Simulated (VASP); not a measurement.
Calculation: PBEsol GGA, VASP's PBE PAW potentials (set 64) (plane waves; VASP).

Input for VASP

INCAR:
```
# general
SYSTEM  = VN
PREC    = Accurate
ENCUT   = 520
LREAL   = F
LASPH   = T

# electronic loop
EDIFF   = 1E-6
NELM    = 100
ALGO    = Normal
LMAXMIX = 4

# smearing
ISMEAR  = 1
SIGMA   = 0.1

# functional
GGA     = PS

# ions
IBRION  = 2
NSW     = 60
ISIF    = 3
EDIFFG  = -0.01

# output
LWAVE   = F
LCHARG  = F
```

### KPOINTS
```
Automatic mesh
0
Gamma
14 14 14
0 0 0
```

**POSCAR**
```
VN
1.0
  0.0000000000   2.0379495295   2.0379495295
  2.0379495295   0.0000000000   2.0379495295
  2.0379495295   2.0379495295   0.0000000000
V N
1 1
direct
  0.0000000000   0.0000000000   1.0000000000
  0.5000000000   0.5000000000   0.5000000000
```

POTCAR, in this order: V_sv N (PBE.64 set). Program: vasp_std.

Output of the run:

### OSZICAR
```
       N       E                     dE             d eps       ncg     rms          rms(c)
DAV:   1     0.146978451758E+03    0.14698E+03   -0.10196E+04  2709   0.159E+03
DAV:   2    -0.182467519108E+02   -0.16523E+03   -0.15978E+03  2934   0.426E+02
DAV:   3    -0.256535790659E+02   -0.74068E+01   -0.73072E+01  2949   0.929E+01
DAV:   4    -0.257485795650E+02   -0.95000E-01   -0.94946E-01  3069   0.106E+01
DAV:   5    -0.257496355735E+02   -0.10560E-02   -0.10559E-02  3053   0.102E+00    0.329E+01
DAV:   6    -0.215872684987E+02    0.41624E+01   -0.30911E+01  3419   0.736E+01    0.942E+00
DAV:   7    -0.207019537424E+02    0.88531E+00   -0.72947E+00  3164   0.351E+01    0.105E+01
DAV:   8    -0.206183469769E+02    0.83607E-01   -0.10279E+00  2880   0.156E+01    0.272E+00
DAV:   9    -0.205592141904E+02    0.59133E-01   -0.15512E-01  3119   0.612E+00    0.353E-01
DAV:  10    -0.205590962379E+02    0.11795E-03   -0.83654E-03  2794   0.111E+00    0.269E-01
DAV:  11    -0.205588986690E+02    0.19757E-03   -0.50218E-04  2804   0.330E-01    0.417E-02
DAV:  12    -0.205589007251E+02   -0.20561E-05   -0.22612E-05  2769   0.513E-02    0.256E-02
DAV:  13    -0.205588991133E+02    0.16117E-05   -0.40142E-06  2374   0.274E-02    0.310E-03
DAV:  14    -0.205588990715E+02    0.41819E-07   -0.12761E-07  1357   0.444E-03
   1 F= -.20558899E+02 E0= -.20558951E+02  d E =-.205589E+02
```

File OUTCAR:
```
------------------------ aborting loop because EDIFF is reached ----------------------------------------
  FORCE on cell =-STRESS in cart. coord.  units (eV):
  Direction    XX          YY          ZZ          XY          YZ          ZX
  --------------------------------------------------------------------------------------
  Total        0.0025738      0.0025738      0.0025738      0.0000000     -0.0000000      0.0000000
  in kB        0.2435962      0.2435962      0.2435962      0.0000000     -0.0000000      0.0000000
  external PRESSURE =       0.2435962 kB  Pullay stress =       0.0000000 kB
  volume of cell :       16.93
      direct lattice vectors                 reciprocal lattice vectors
     0.000000000  2.037949530  2.037949530    -0.245344643  0.245344643  0.245344643
     2.037949530  0.000000000  2.037949530     0.245344643 -0.245344643  0.245344643
     2.037949530  2.037949530  0.000000000     0.245344643  0.245344643 -0.245344643
  FREE ENERGIE OF THE ION-ELECTRON SYSTEM (eV)
  ---------------------------------------------------
  free  energy   TOTEN  =       -20.5588990715 eV

  energy  without entropy=      -20.5590541518  energy(sigma->0) =      -20.55895076

 reached required accuracy - stopping structural energy minimisation
```
(Selected blocks of OUTCAR.)

**OUTCAR**
```
 val. band max:       12.3505947558   @ k =  -0.2857   0.3571   0.0714

 cond. band min:      12.3683643773   @ k =   0.2857   0.2143   0.0714


 Fermi energy:        12.3620407886

 k-point     1 :       0.0000    0.0000    0.0000
  band No.  band energies     occupation
      1     -52.8316      2.00000
      2     -26.5542      2.00000
      3     -26.5542      2.00000
      4     -26.5542      2.00000
      5      -5.8443      2.00000
      6      10.0624      2.00000
      7      10.0624      2.00000
      8      10.0624      2.00000
      9      10.7160      2.00000
     10      10.7160      2.00000
     11      10.7160      2.00000
     12      11.8230      2.00000
     13      11.8230      2.00000

 k-point     2 :       0.0714    0.0000    0.0000
  band No.  band energies     occupation
      1     -52.8273      2.00000
      2     -26.5836      2.00000
      3     -26.5569      2.00000
      4     -26.5569      2.00000
      5      -5.7330      2.00000
      6       9.2921      2.00000
      7       9.4398      2.00000
      8       9.4398      2.00000
      9      10.8897      2.00000
     10      10.8897      2.00000
     11      11.1938      2.00000
     12      12.4396      0.03314
     13      12.4396      0.03314

 k-point     3 :       0.1429    0.0000    0.0000
  band No.  band energies     occupation
      1     -52.8152      2.00000
      2     -26.6651      2.00000
      3     -26.5643      2.00000
      4     -26.5643      2.00000
      5      -5.4113      2.00000
      6       8.0562      2.00000
      7       8.5065      2.00000
      8       8.5065      2.00000
      9      11.1762      2.00000
     10      11.1762      2.00000
     11      11.6890      2.00000
     12      13.5682     -0.00000
     13      13.5682     -0.00000

 k-point     4 :       0.2143    0.0000    0.0000
  band No.  band energies     occupation
      1     -52.7977      2.00000
      2     -26.7811      2.00000
      3     -26.5749      2.00000
...
```

The compound is VN in the rock salt structure, which distorts at low temperature. It was relaxed first. The start is the result of an earlier pass. The run is not spin-polarised, so no magnetic state was tried. VASP warned that the highest band is occupied, so more bands are needed.
